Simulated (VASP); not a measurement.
AlAs (zinc blende): the cohesive energy from VASP (plane waves, PAW) at several levels of theory. Atoms are spin-polarised in a large box without symmetry, with the spin fixed by Hund's rule, and may not be in the lowest state of each functional; no zero-point energy is added.

```tsv
level	cohesive energy (eV/atom)
LDA	4.52
PBE	3.69
PBEsol	4.04
RPBE	3.34
PBE-D3(BJ)	4.00
```

The cell of the LDA run:

```yaml
crystal:
  lattice:
    - [0.00000, 2.81893, 2.81893]
    - [2.81893, 0.00000, 2.81893]
    - [2.81893, 2.81893, 0.00000]
  atoms:
    - { symbol: Al, position: [0.00000, 0.00000, 0.00000] }
    - { symbol: As, position: [0.25000, 0.25000, 0.25000] }
```

Only levels that ran to the end are used. Left out are those held back, those with too coarse a band path, GW runs whose mesh misses a band edge, hybrids' fits of cells that aren't cubic and levels without matching references; a question may draw on a part of the rest.
